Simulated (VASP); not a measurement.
Input for VASP

### INCAR
```
! general
SYSTEM  = InP
PREC    = Accurate
ENCUT   = 400
LREAL   = .FALSE.
LASPH   = .TRUE.

! electronic loop
EDIFF   = 1E-6
NELM    = 100
ALGO    = Normal
LMAXMIX = 4

! smearing
ISMEAR  = 0
SIGMA   = 0.05

! functional
GGA     = PS

! ions
IBRION  = 2
NSW     = 60
ISIF    = 3
EDIFFG  = -0.02

! output
LWAVE   = .FALSE.
LCHARG  = .FALSE.
```

File KPOINTS:
```
Automatic mesh
0
Gamma
5 5 4
0 0 0
```

### POSCAR
```
InP
1
    4.1687383178     0.0000000000     0.0000000000
    0.0000000000     4.1687383178     0.0000000000
    0.0000000000     0.0000000000     5.8460898798
In P
2 2
Direct
  1.0000000000   0.0000000000   1.0000000000
  0.5000000000   0.5000000000   0.5000000000
  0.5000000000   0.0000000000   0.2500000000
  0.0000000000   0.5000000000   0.7500000000
```

POTCAR, in this order: In_d P (PBE.64 set). Program: vasp_std.

Write an equivalent input for Quantum ESPRESSO's pw.x.

One equivalent input (not run):
```
&CONTROL
  calculation = 'vc-relax'
  pseudo_dir = './pseudo'
  outdir = './out'
  tprnfor = .true.
  tstress = .true.
  nstep = 60
  forc_conv_thr = 0.00078
/
&SYSTEM
  ibrav = 0
  nat = 4
  ntyp = 2
  ecutwfc = 70
  occupations = 'smearing'
  smearing = 'gaussian'
  degauss = 0.003675
  input_dft = 'pbesol'
/
&ELECTRONS
  conv_thr = 7.3e-08
  electron_maxstep = 100
/
&IONS
/
&CELL
/
ATOMIC_SPECIES
  In 114.818 In.upf
  P 30.974 P.upf
CELL_PARAMETERS angstrom
     4.1687383    0.0000000    0.0000000
     0.0000000    4.1687383    0.0000000
     0.0000000    0.0000000    5.8460899
ATOMIC_POSITIONS crystal
  In   1.0000000  0.0000000  1.0000000
  In   0.5000000  0.5000000  0.5000000
  P    0.5000000  0.0000000  0.2500000
  P    0.0000000  0.5000000  0.7500000
K_POINTS automatic
  5 5 4 0 0 0
```
What does not carry over: the potentials are each code's own (VASP's PAW set, PseudoDojo norm-conserving files in pw.x), so ENCUT and ecutwfc are chosen apart and not converted; conv_thr bounds pw.x's estimated SCF error, while EDIFF bounds the energy change between steps; forc_conv_thr acts on force components and is met together with etot_conv_thr.

The compound is InP in the zinc blende structure, in a four-atom tetragonal cell. The start is the result of an earlier relaxation and has c/a = 1.402, where the cubic crystal has √2. This small distortion is numerical and no property of InP: the coarse 5×5×4 mesh on this cell doesn't keep the cubic symmetry.
